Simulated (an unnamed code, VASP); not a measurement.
# Cross-check of NiPS3 between VASP and the unnamed code

Wanted: the spread between two codes on one cell, functional and k mesh. The cell is taken from a series of VASP runs on this material, whose earlier steps may have relaxed, scaled or displaced it; both programs get it as it stands.

Main program and level: unnamed code; plane waves, with VASP 6.6.1 beside it; zone-centre phonons at PBEsol with D3(BJ), DFT+U.

### 1. The structure

Symmetry: C2/m, No. 12, monoclinic system. Conventional cell: a = 5.691 Å, b = 9.855 Å, c = 6.300 Å, α = 90.00°, β = 107.52°, γ = 90.00°. Nearest to Ni lie 6 S at 2.39 to 2.40 Å. Nearest to P lie 3 S at 2.03 to 2.04 Å and 1 P at 2.16 Å. Nearest to S lie 1 P at 2.03 Å and 2 Ni at 2.39 Å. Nearest to S lie 1 P at 2.04 Å and 2 Ni at 2.40 Å. Farther neighbours and most contacts between anions are not listed.

Coordinates:

```cif
data_structure
_symmetry_space_group_name_H-M 'C2/m'
_symmetry_Int_Tables_number 12
_cell_length_a 5.6907
_cell_length_b 9.8548
_cell_length_c 6.2996
_cell_angle_alpha 90.000
_cell_angle_beta 107.519
_cell_angle_gamma 90.000
_cell_volume 336.90
loop_
_atom_site_label
_atom_site_type_symbol
_atom_site_symmetry_multiplicity
_atom_site_Wyckoff_symbol
_atom_site_fract_x
_atom_site_fract_y
_atom_site_fract_z
_atom_site_occupancy
Ni1 Ni 4 g 0.50000 0.16706 0.00000 1
P1 P 4 i 0.06134 0.00000 0.17945 1
S1 S 8 j 0.25948 0.17482 0.25247 1
S2 S 4 i 0.26421 0.00000 0.74728 1
```

### 2. The unnamed code: zone-centre phonons, PBEsol with D3(BJ), DFT+U

The unnamed code runs on its default PAW (the set named soft_2) files.

Second derivatives magnify differences that forces hide, and they need a tight electronic threshold.

input.yaml

```yaml
crystal:
  lattice:
    - [2.8453685117, -4.9274063085, -0.0028775339]
    - [2.8453685117, 4.9274063085, -0.0028775339]
    - [-1.8902062692, 0.0, 6.009356176]
  atoms:
    - { symbol: Ni, position: [0.3329366591, 0.6670633409, 0.0], spin: 1.386 }
    - { symbol: Ni, position: [0.6670633409, 0.3329366591, 0.0], spin: 1.386 }
    - { symbol: P, position: [0.0613380312, 0.0613380312, 0.1794464306], spin: 0.011 }
    - { symbol: P, position: [0.9386619688, 0.9386619688, 0.8205535694], spin: 0.011 }
    - { symbol: S, position: [0.0846527377, 0.4343018922, 0.2524713708], spin: 0.117 }
    - { symbol: S, position: [0.5656981078, 0.9153472623, 0.7475286292], spin: 0.117 }
    - { symbol: S, position: [0.2642063195, 0.2642063195, 0.7472822922], spin: 0.118 }
    - { symbol: S, position: [0.7357936805, 0.7357936805, 0.2527177078], spin: 0.118 }
    - { symbol: S, position: [0.4343018922, 0.0846527377, 0.2524713708], spin: 0.117 }
    - { symbol: S, position: [0.9153472623, 0.5656981078, 0.7475286292], spin: 0.117 }
hamiltonian:
  xc: pbesol
  pseudopotentials: { kind: paw }
  dispersion: d3bj
  hubbard: { sites: [{ species: Ni, l: d, u_eff: 4.0 }] }
magnetization:
  spin_polarized: true
kpoints:
  mp_grid: { grid: [5, 5, 4] }
scf:
  occupations: { method: gaussian, width: 0.05 }
phonons:
  method: dfpt
  qpoints: [[0, 0, 0]]
```

Run with:

```bash
> dft run input.yaml --threads 4 --pin off --max-ram 9216MiB --backend cpu --events-out ev --progress --plain --runs-dir out
```

Numbers of over 12 decimals in the logs are rounded to 6 here.

Output:

```text
Ni: projections on atomic orbitals take those of the free atom [Ne] 3s2 3p6 3d8 4s2, of charge +0.00 (hamiltonian.pseudopotentials.projection_atoms); the dataset's partial waves leave at most 1.6e-6 of an orbital's norm unspanned inside its sphere
P: projections on atomic orbitals take those of the free atom [Ne] 3s2 3p3, of charge +0.00 (hamiltonian.pseudopotentials.projection_atoms); the dataset's partial waves leave at most 1.0e-7 of an orbital's norm unspanned inside its sphere
S: projections on atomic orbitals take those of the free atom [Ne] 3s2 3p4, of charge +0.00 (hamiltonian.pseudopotentials.projection_atoms); the dataset's partial waves leave at most 1.6e-7 of an orbital's norm unspanned inside its sphere
Engine: dft, x86_64-unknown-linux-gnu
Pseudopotentials: kind: paw
Pseudopotential: Ni, paw, valence charge 18, recommended cutoff 420 eV (normal), Ni.paw
Pseudopotential: P, paw, valence charge 5, recommended cutoff 420 eV (normal), P.paw
Pseudopotential: S, paw, valence charge 6, recommended cutoff 420 eV (normal), S.paw
Functional definition: PBEsol
  exchange = pbesol_x
  correlation = pbesol_c
Crystal: 10 atoms, lattice volume = 168.452 Å³
Basis set: ecut = 420 eV, 3317 PW (Γ), exchange–correlation on 80×80×90 points (8 copies of the dense FFT grid, shifted against one another)
Bands: 53, of which v1, the nominal top of the filled ones, is band 41 counted from 1 (40 counted from 0)
Symmetry: 4 space group operations
Space group: C2/m (ITA 12), of the structure as read, at distance tolerance 5.5e-5 Å
Magnetic group: BNS 12.58 (UNI 65), of the structure as read, at distance tolerance 5.5e-5 Å
k-points: 33 of 100
Non-local potential: Ni, projectors of the file, l = 0: 3, l = 1: 2, l = 2: 3, l = 3: 1
Non-local potential: P, projectors of the file, l = 0: 2, l = 1: 2, l = 2: 2
Non-local potential: S, projectors of the file, l = 0: 2, l = 1: 2, l = 2: 2
PAW form: soft (Blöchl's): semilocal exchange-correlation on the pseudo side does not see the compensation charge
PAW frozen core: Ni, regenerated for the run's functional, and the local potential with it (the file was generated under x = pbe(κ = 0.804, μ = 0.219515), c = pbe(β = 0.066725))
PAW frozen core: P, regenerated for the run's functional, and the local potential with it (the file was generated under x = pbe(κ = 0.804, μ = 0.219515), c = pbe(β = 0.066725))
PAW frozen core: S, regenerated for the run's functional, and the local potential with it (the file was generated under x = pbe(κ = 0.804, μ = 0.219515), c = pbe(β = 0.066725))
PAW one-centre angular grid: Ni, 590 points (default); XC on 64 Gauss nodes
PAW one-centre angular grid: P, 110 points (default); XC on 64 Gauss nodes
PAW one-centre angular grid: S, 110 points (default); XC on 64 Gauss nodes
Initial density: superposition of atomic densities (chi_scale 0.1, normalization cell, long waves kept (reshape's long-wave potential 0.09 eV rms))
Starting moments: Σ|m| = 3.498 μB on 10 of 10 sites
Initial wavefunctions: pseudopotential atomic-orbital guess
Functional: x = pbesol(κ = 0.804, μ = 0.123457), c = pbesol(β = 0.046)
SCF 1 converged in 19 iterations: F = -18402.262705 eV  dr2 = 1.93e-9
  greatest PAW one-centre occupation: 1.002 electrons in one spin orbital (limit 2), on the Ni atom at site 1 (counted from 0), in its partial waves of l = 1
k-points: 51 of 100 (irreducible under 1 space group operation, time reversal used)
Initial density: read from a saved state, or passed on in memory by an earlier SCF of this step, an earlier step, the calling program or the single point that the run made first
Starting moments: Σ|m| = 3.498 μB on 10 of 10 sites; this step starts from the density that it was given
iter 1 solved again at ethr=5.13e-6 eV; its pass at ethr=3.10e-3 eV (dr2=4.21e-3 eV) is discarded
SCF iter   1: F=—  HF=-18402.262646 eV  |F-HF|=—  |Δ(HF+E_count)|=         —  Δρ=4.33e-6 (↑4.33e-6 ↓3.48e-6)  dr2=7.55e-8  dr2_m=1.65e-9  M=4.000 μB ∫|m|=4.113 μB  β_m=0.30  ethr=5.13e-6  ⟨swp⟩=3.0  Hψ=41482  notcnv=0
eigensolver tolerance schedule: the retry pair's looser diagonalisation over-reported the residual by 55735.58 of it (diagonalisation noise at an unbounded share of the residual, at the tolerance the schedule requests for it); recorded, not acted on — ethr = c·dr2/N_el stays at c = 1.0e-1
preconditioner: auto → Resta (q_TF=auto, 2.420 Å⁻¹)  ε∞=6.8  [insulator: Δε(μ)=0.534 eV  Ē_g=9.680 eV  σ=0.050 eV  W_gap=1.00  n_scr=38 (ndim 8)  ℏωp=23.2 eV  f_vac=0.010  D(μ)=0.00/eV (n_scr^D=0)  ε∞_Penn≈6.8]
spin=Collinear: Resta preconditioning applied to the charge; magnetization (m = ρ↑ − ρ↓) channel mixes plain (no charge-response kernel on spin).
SCF iter   2: F=—  HF=-18402.262705 eV  |F-HF|=—  |Δ(HF+E_count)|=   5.92e-5  Δρ=1.30e-6 (↑1.25e-6 ↓1.30e-6)  dr2=1.03e-8  dr2_m=2.82e-10  M=4.000 μB ∫|m|=4.113 μB  β_m=0.26  ethr=9.21e-11  ⟨swp⟩=4.9  Hψ=17669  notcnv=0
SCF iter   3: F=—  HF=-18402.262705 eV  |F-HF|=—  |Δ(HF+E_count)|=   1.21e-9  Δρ=9.47e-7 (↑9.47e-7 ↓6.96e-7)  dr2=4.04e-9  dr2_m=6.21e-11  M=4.000 μB ∫|m|=4.113 μB  β_m=0.28  ethr=1.26e-11  ⟨swp⟩=1.8  Hψ=6227  notcnv=0
SCF iter   4: F=—  HF=-18402.262705 eV  |F-HF|=—  |Δ(HF+E_count)|=  3.71e-10  Δρ=7.61e-7 (↑7.61e-7 ↓5.68e-7)  dr2=2.44e-9  dr2_m=4.70e-11  M=4.000 μB ∫|m|=4.113 μB  β_m=0.64  ethr=4.93e-12  ⟨swp⟩=1.3  Hψ=5546  notcnv=0
SCF iter   5: F=—  HF=-18402.262705 eV  |F-HF|=—  |Δ(HF+E_count)|=  4.04e-10  Δρ=1.78e-7 (↑9.60e-8 ↓1.78e-7)  dr2=6.20e-11  dr2_m=6.87e-12  M=4.000 μB ∫|m|=4.113 μB  β_m=0.82  ethr=2.97e-12  ⟨swp⟩=2.1  Hψ=8550  notcnv=0
SCF iter   6: F=—  HF=-18402.262705 eV  |F-HF|=—  |Δ(HF+E_count)|=  1.67e-10  Δρ=3.69e-7 (↑2.96e-7 ↓3.69e-7)  dr2=5.27e-10  dr2_m=2.33e-11  M=4.000 μB ∫|m|=4.113 μB  β_m=0.82  ethr=1.00e-12  ⟨swp⟩=2.6  Hψ=8363  notcnv=0
SCF iter   7: F=—  HF=-18402.262705 eV  |F-HF|=—  |Δ(HF+E_count)|=  4.00e-11  Δρ=3.36e-7 (↑3.36e-7 ↓2.48e-7)  dr2=4.13e-10  dr2_m=8.11e-12  M=4.000 μB ∫|m|=4.113 μB  β_m=0.91  ethr=1.00e-12  ⟨swp⟩=1.1  Hψ=5412  notcnv=0
SCF iter   8: F=—  HF=-18402.262705 eV  |F-HF|=—  |Δ(HF+E_count)|=  2.91e-11  Δρ=2.85e-7 (↑2.85e-7 ↓2.03e-7)  dr2=2.75e-10  dr2_m=4.05e-12  M=4.000 μB ∫|m|=4.113 μB  β_m=0.96  ethr=1.00e-12  ⟨swp⟩=1.2  Hψ=5466  notcnv=0
SCF iter   9: F=—  HF=-18402.262705 eV  |F-HF|=—  |Δ(HF+E_count)|=  4.37e-11  Δρ=2.05e-7 (↑2.05e-7 ↓1.47e-7)  dr2=1.49e-10  dr2_m=2.25e-12  M=4.000 μB ∫|m|=4.113 μB  β_m=0.98  ethr=1.00e-12  ⟨swp⟩=1.3  Hψ=5498  notcnv=0
SCF iter  10: F=—  HF=-18402.262705 eV  |F-HF|=—  |Δ(HF+E_count)|=  4.37e-11  Δρ=5.94e-8 (↑3.00e-8 ↓5.94e-8)  dr2=1.01e-11  dr2_m=3.68e-13  M=4.000 μB ∫|m|=4.113 μB  β_m=0.99  ethr=1.00e-12  ⟨swp⟩=1.3  Hψ=5632  notcnv=0
SCF iter  11: F=-18402.262705 eV  HF=-18402.262705 eV  |F-HF|=3.64e-12  |Δ(HF+E_count)|=    0.00e0  Δρ=1.34e-8 (↑4.73e-9 ↓1.34e-8)  dr2=6.68e-13  dr2_m=4.49e-14  M=4.000 μB ∫|m|=4.113 μB  ethr=1.00e-12  ⟨swp⟩=7.9  Hψ=27231  notcnv=0
SCF 2 converged in 11 iterations: F = -18402.262705 eV  dr2 = 6.68e-13
NSCF: frozen V_eff on 33 k-points
NSCF: frozen V_eff on 33 k-points
DFPT response loops at q = (0, 0, 0) (fractional): preconditioner auto → Resta (q_TF=auto, 2.420 Å⁻¹)  ε∞=6.5 (no band partly filled); β = 1.00, the filter's whole step (`scf.mixing.beta` (0.30) is not read by the response loops at its default; to damp them type it under 1.00, their step now; it binds the ground state too); Anderson in place of MSR1
SCF converged after 11 iterations
Magnetization: 4.0000 μB (43.0000 up, 39.0000 down)
Absolute magnetization: 4.1109 μB (∫|ρ↑−ρ↓|, with the PAW one-centre terms)
Spin contamination: 0.0130 ħ² per cell (⟨S²⟩ above its minimum at these occupations)
Per-site moments (μB) at R_I (Å): [(1.355258, 0.986517), (1.355258, 0.986517), (0.022165, 0.839212), (0.022165, 0.839212), (0.102420, 0.839212), (0.102420, 0.839212), (0.104480, 0.841333), (0.104480, 0.841333), (0.102420, 0.839212), (0.102420, 0.839212)]
Free energy (F): -18402.262705 eV
Harris-Foulkes:  -18402.262705 eV  (|F-HF|=3.64e-12)
Internal energy: -18402.262705 eV  (E = F + TS)
E sigma→0 (E₀):  -18402.262705 eV
Fermi energy:    8.814609 eV
--- Per-component energies (eV) ---
  E_band       = -878.071607
  E_kinetic    = 1352.511022
  E_local      = -12413.702618  (includes V_loc(G=0)·N_el)
  E_nonlocal   = 1523.673082
  E_hartree    = 5327.727998
  E_xc         = -869.565544
  E_vxc        = -866.665058  (∫ρ·V_xc dr)
  E_hubbard    = 2.236536  (on-site DFT+U / exact-exchange correction)
  E_vhub       = -29.814445  (the Hubbard potential's part of the band-sum identity)
  E_paw        = -7808.269729  (= ΣΔE_a)
  E_vpaw       = -1099.530714  (= ΣTr[D̂ρ^β])
  E_aug_tail   = 0.001038  (compensation charges beyond the density's cutoff)
  E_ewald      = -5514.814785
  E_disp       = -2.918170  (pairwise vdW)
  E_core_change = 0.858466  (= ΣΔE_core)
  E_smearing   = -0.000000  (= −TS)
  E_closure    = -0.000000  (closes the sum)
  Σ components = -18402.262705   (vs F -18402.262705, Δ=0.00e0)
--- Band table (eV; the first three rows and the last of 102) ---
  k-point 0 ↑: bands = [... 37 lower, 7.0289, 7.1377, 7.3565, 7.5010, 8.1961, 8.2644, 10.9544, 11.1967, ... 8 higher]
  k-point 1 ↑: bands = [... 37 lower, 7.1461, 7.1950, 7.3611, 7.3766, 8.2702, 8.2948, 10.9389, 11.3771, ... 8 higher]
  k-point 2 ↑: bands = [... 37 lower, 6.9404, 7.1223, 7.2527, 7.4222, 8.2776, 8.3871, 10.9908, 11.3502, ... 8 higher]
  k-point 50 ↓: bands = [... 37 lower, 7.1358, 7.2156, 9.2303, 9.6343, 9.8350, 10.1479, 10.9081, 11.4133, ... 8 higher]
Occupation matrices written to <dir>
--- Phonons (Γ-DFPT): 12 representative perturbations + reference (Σ response iterations 74) ---
  ASR residual: 8.461e-5 → 0.000e0 eV/Å²; symmetrization residual: 5.183e-6 eV/Å²
  pairwise dispersion correction: d3bj (s6 = 1.0, s8 = 2.9491, a1 = 0.4466, a2_bohr = 6.1742), with the weights of each atom's references fixed at the reference crystal's, and the forces and stress that the weights' published response gives there kept as a pressure on the atom's counted neighbours (hamiltonian.dispersion)
  ASR residual per site (eV/Å²): 6.73e-5 6.73e-5 6.96e-5 6.96e-5 8.02e-5 8.02e-5 8.46e-5 8.46e-5 8.02e-5 8.02e-5
  Γ frequencies (cm⁻¹): 0.00 0.00 0.00 106.64 141.96 143.31 155.07 185.32 185.57 189.20 189.40 201.59 204.55 238.58 243.35 247.66 251.98 268.14 269.95 271.89 272.72 277.42 285.78 378.69 424.81 554.65 557.14 565.28 566.49 571.22
  non-analytic LO–TO correction: not included (Born effective charges unavailable; polar crystals: no LO–TO splitting at Γ)
--- Phonons (arbitrary-q DFPT): 1 explicit q-point ---
  q = [0, 0, 0] (of the zone-centre solve; hermiticity 4.48e-7, symmetrization 2.92e-14): -0.00 -0.00 -0.00 106.64 141.96 143.31 155.07 185.32 185.57 189.20 189.40 201.59 204.55 238.58 243.35 247.66 251.98 268.14 269.95 271.89 272.72 277.42 285.78 378.69 424.81 554.65 557.14 565.28 566.49 571.22
  sum rule: each row above includes the acoustic sum rule's correction from the zone centre's row sums; it moved no ω² by more than (0.85 cm⁻¹)²
```

Elapsed: 5.2 min, on 4 threads of Intel Xeon Platinum 8488C (Sapphire Rapids), shared host; peak memory 5.9 GiB; 18 min of CPU time.

Reading the cycles: dr2 is the Hartree energy of the density residual (eV), the measure of convergence; HF is the Harris–Foulkes estimate of the energy, which meets the free energy F at convergence.

[end of part 1 of 3]

[Lines on the potential files, build, host, timing and source positions are cut from VASP's logs without a mark.]

[Logs are printed without paths, hosts, clocks, repeated set-up lines and the standing remarks that a program may print on its own settings, such as how far it seeks lower states.]

[Hosts, paths, dates, database ids (printed as entryN), source tags and the programs' standing remarks are cut or masked in the printed files.]
